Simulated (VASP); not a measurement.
These are HSE06 screened hybrid, VASP's PBE PAW potentials (set 64) (plane waves; VASP) values and carry that method's errors.

VASP input:

### INCAR
```
ENCUT = 400
NELM = 50
PREC = Normal
AEXX = 0.25
SYSTEM = Ga32As33
LCHARG = .False.
ISMEAR = 0
SIGMA = 0.05
LWAVE = .False.
LREAL = Auto
GGA = PE   ! PBE
ISIF = 0
HFSCREEN = 0.2   ! 1/Angstrom
EDIFF = 1E-5   ! SCF stop (eV)
NELMIN = 4
LMAXMIX = 4
PRECFOCK = Fast
ISYM = 0
NELECT = 262.0
LHFCALC = .True.
LASPH = .True.   ! aspherical one-centre terms
ALGO = Normal
```

File POSCAR:
```
Ga32As33
1
   11.5222104216     0.0000000000     0.0000000000
    0.0000000000    11.5222104216     0.0000000000
    0.0000000000     0.0000000000    11.5222104216
Ga As
32 33
Direct
  0.4989527390   0.0013675753   0.9952207550
  0.7529051773   0.2492873298   0.9976766691
  0.7552930253   0.0015217758   0.2510764297
  0.0002287179   0.9981571975   0.0004166986
  0.2470418373   0.2498199457   0.0033116063
  0.5030128187   0.5001829017   0.0030990114
  0.7498558019   0.7518626706   0.0004458375
  0.2459397492   0.9888322507   0.2465793451
  0.5019546258   0.2293280889   0.2473738836
  0.7462101517   0.4999951819   0.2477188455
  0.5038480705   0.9890928517   0.5038100239
  0.7463819983   0.2500234551   0.5028846420
  0.7500345294   0.9980799367   0.7505277769
  0.9972832332   0.5006516264   0.9978096133
  0.2510022078   0.7485373879   0.9953102042
  0.0035137307   0.2501347882   0.2476441279
  0.2481378300   0.5206151101   0.2478794761
  0.5038102174   0.7611562721   0.2468103131
  0.9944899985   0.0016348339   0.4994405696
  0.2477658116   0.2296067104   0.5020709125
  0.5016905171   0.5206819981   0.5026616573
  0.7552209064   0.7482240047   0.4994643169
  0.2508680822   0.0015746754   0.7550571533
  0.5029757695   0.2497401649   0.7469615101
  0.7527526757   0.5007032669   0.7527487848
  0.9947296926   0.7483748761   0.2509372922
  0.0035235733   0.4997508028   0.5027049139
  0.2457588341   0.7612218008   0.5040959116
  0.9973951272   0.2493071470   0.7525330493
  0.2471152980   0.5001823647   0.7468368056
  0.4989504596   0.7485980617   0.7550000827
  0.0000486915   0.7519254911   0.7506990310
  0.6305976175   0.1190583212   0.1196670878
  0.8749481397   0.3750103052   0.1254609464
  0.8748899938   0.1328381392   0.3751253513
  0.1252303448   0.1218357223   0.1256320432
  0.3749716819   0.3750818881   0.1308702192
  0.6245117235   0.6283180489   0.1256917703
  0.8750301918   0.8750205274   0.1250758551
  0.3749889459   0.1023608248   0.3749364831
  0.6183475152   0.3748395611   0.3751402972
  0.8749769001   0.6172095717   0.3751963413
  0.6248962868   0.1217331974   0.6249677389
  0.8749437547   0.3750407879   0.6249291848
  0.8752682777   0.1220504288   0.8752231678
  0.1196794777   0.6307014764   0.1199391691
  0.3749881422   0.8749749684   0.1175281941
  0.1312023118   0.3751359089   0.3748416685
  0.3747627391   0.6478081058   0.3755306934
  0.6333514954   0.8750139955   0.3753886094
  0.1196230512   0.1193283813   0.6302809061
  0.3748448778   0.3746918837   0.6191649083
  0.6302504143   0.6305483321   0.6305869624
  0.8749187231   0.8748743852   0.6255011636
  0.3749983019   0.1324705985   0.8751930334
  0.6252492639   0.3748920807   0.8750968989
  0.8749120149   0.6278832098   0.8754172372
  0.1165271322   0.8750322439   0.3753214527
  0.1249765689   0.6281249134   0.6249369594
  0.3749317554   0.8751032112   0.6329243485
  0.1248741787   0.3750477838   0.8751171345
  0.3749055275   0.6175468597   0.8750915337
  0.6248731241   0.8749029882   0.8751917883
  0.1251534949   0.8751469850   0.8752673416
  0.3756291332   0.3749798199   0.3749632607
```

**KPOINTS**
```
Automatic mesh
0
G
 1 1 1
```

POTCAR, in this order: Ga As (PBE.64 set). Program: vasp_gam. Read from the step before: WAVECAR.

The resulting files:

OUTCAR:
```
 ion  position               nearest neighbor table
   1  0.499  0.001  0.995-  63 2.48  47 2.48  33 2.49  55 2.50
   2  0.753  0.249  0.998-  45 2.48  33 2.49  34 2.50  56 2.50
   3  0.755  0.002  0.251-  39 2.48  50 2.48  33 2.49  35 2.50
   4  0.000  0.998  0.000-  39 2.48  64 2.48  36 2.49  45 2.49
   5  0.247  0.250  0.003-  36 2.48  55 2.49  61 2.50  37 2.53
   6  0.503  0.500  0.003-  38 2.48  62 2.49  56 2.50  37 2.53
   7  0.750  0.752  0.000-  39 2.48  63 2.48  57 2.49  38 2.49
   8  0.246  0.989  0.247-  40 2.47  47 2.48  58 2.48  36 2.50
   9  0.502  0.229  0.247-  33 2.44  40 2.54  37 2.60  41 2.60  65 2.66
  10  0.746  0.500  0.248-  38 2.48  42 2.49  34 2.50  41 2.53
  11  0.504  0.989  0.504-  40 2.47  50 2.48  60 2.48  43 2.50
  12  0.746  0.250  0.503-  43 2.47  35 2.49  44 2.50  41 2.53
  13  0.750  0.998  0.751-  63 2.48  54 2.48  45 2.49  43 2.49
  14  0.997  0.501  0.998-  57 2.48  46 2.49  34 2.50  61 2.50
  15  0.251  0.749  0.995-  64 2.48  47 2.48  46 2.49  62 2.50
  16  0.004  0.250  0.248-  36 2.48  35 2.49  34 2.50  48 2.53
  17  0.248  0.521  0.248-  46 2.44  49 2.54  48 2.60  37 2.60  65 2.67
  18  0.504  0.761  0.247-  49 2.47  47 2.48  50 2.48  38 2.49
  19  0.994  0.002  0.499-  54 2.48  58 2.48  51 2.49  35 2.50
  20  0.248  0.230  0.502-  51 2.44  40 2.54  52 2.60  48 2.60  65 2.67
  21  0.502  0.521  0.503-  53 2.44  49 2.54  52 2.60  41 2.61  65 2.66
  22  0.755  0.748  0.499-  54 2.48  50 2.48  53 2.49  42 2.50
  23  0.251  0.002  0.755-  64 2.48  60 2.48  51 2.49  55 2.50
  24  0.503  0.250  0.747-  43 2.47  55 2.49  56 2.50  52 2.53
  25  0.753  0.501  0.753-  57 2.48  53 2.49  56 2.50  44 2.50
  26  0.995  0.748  0.251-  39 2.48  58 2.48  46 2.49  42 2.50
  27  0.004  0.500  0.503-  59 2.48  42 2.49  44 2.50  48 2.53
  28  0.246  0.761  0.504-  49 2.47  58 2.48  60 2.48  59 2.50
  29  0.997  0.249  0.753-  45 2.48  51 2.49  44 2.50  61 2.50
  30  0.247  0.500  0.747-  59 2.48  62 2.49  61 2.50  52 2.53
  31  0.499  0.749  0.755-  63 2.48  60 2.48  53 2.49  62 2.50
  32  0.000  0.752  0.751-  64 2.48  54 2.48  57 2.49  59 2.49
  33  0.631  0.119  0.120-   9 2.44   3 2.49   1 2.49   2 2.49
  34  0.875  0.375  0.125-   2 2.50  14 2.50  16 2.50  10 2.50
  35  0.875  0.133  0.375-  16 2.49  12 2.49   3 2.50  19 2.50
  36  0.125  0.122  0.126-  16 2.48   5 2.48   4 2.49   8 2.50
  37  0.375  0.375  0.131-   5 2.53   6 2.53   9 2.60  17 2.60  65 2.81
  38  0.625  0.628  0.126-  10 2.48   6 2.48   7 2.49  18 2.49
  39  0.875  0.875  0.125-  26 2.48   3 2.48   7 2.48   4 2.48
...
```

File OSZICAR:
```
       N       E                     dE             d eps       ncg     rms          rms(c)
DAV:   1    -0.310810718443E+03   -0.31081E+03   -0.22463E+01   328   0.126E+01    0.135E+01
DAV:   2    -0.310950684612E+03   -0.13997E+00   -0.56969E-01   356   0.115E+00    0.897E+00
DAV:   3    -0.310895192918E+03    0.55492E-01   -0.37583E-02   384   0.343E-01    0.526E+00
DAV:   4    -0.310874342969E+03    0.20850E-01   -0.16964E-02   376   0.214E-01    0.297E+00
DAV:   5    -0.310867843460E+03    0.64995E-02   -0.46500E-03   384   0.108E-01    0.168E+00
DAV:   6    -0.310865599077E+03    0.22444E-02   -0.10769E-03   356   0.581E-02    0.940E-01
DAV:   7    -0.310864832994E+03    0.76608E-03   -0.35669E-04   356   0.354E-02    0.517E-01
DAV:   8    -0.310864592376E+03    0.24062E-03   -0.11937E-04   356   0.210E-02    0.282E-01
DAV:   9    -0.310864523858E+03    0.68518E-04   -0.37300E-05   284   0.124E-02    0.152E-01
DAV:  10    -0.310864508762E+03    0.15097E-04   -0.13910E-05   188   0.801E-03    0.833E-02
DAV:  11    -0.310864508574E+03    0.18747E-06   -0.56719E-06   200   0.491E-03
   1 F= -.31086451E+03 E0= -.31086451E+03  d E =-.278451E-09
```

OUTCAR:
```
------------------------ aborting loop because EDIFF is reached ----------------------------------------
  volume of cell :     1529.70
      direct lattice vectors                 reciprocal lattice vectors
    11.522210422  0.000000000  0.000000000     0.086788903  0.000000000  0.000000000
     0.000000000 11.522210422  0.000000000     0.000000000  0.086788903  0.000000000
     0.000000000  0.000000000 11.522210422     0.000000000  0.000000000  0.086788903
  FREE ENERGIE OF THE ION-ELECTRON SYSTEM (eV)
  ---------------------------------------------------
  free  energy   TOTEN  =      -310.8645085742 eV

  energy  without entropy=     -310.8645085740  energy(sigma->0) =     -310.86450857

  exchange ACFDT corr.  =         0.00000000  see jH, gK, PRB 81, 115126
```
(Selected blocks of OUTCAR.)

The cell is charged, with a uniform compensating background. The supercell is sampled at Γ alone, which is coarse: total energies, pressure and levels can be off, energies of defects by several tenths of an eV.

The cell is a supercell with a defect, built from GaAs (zinc blende): As_i, charge -1. The cell's shape comes from a PBE relaxation. The run is not spin-polarised, so no state with unpaired spins was tried.
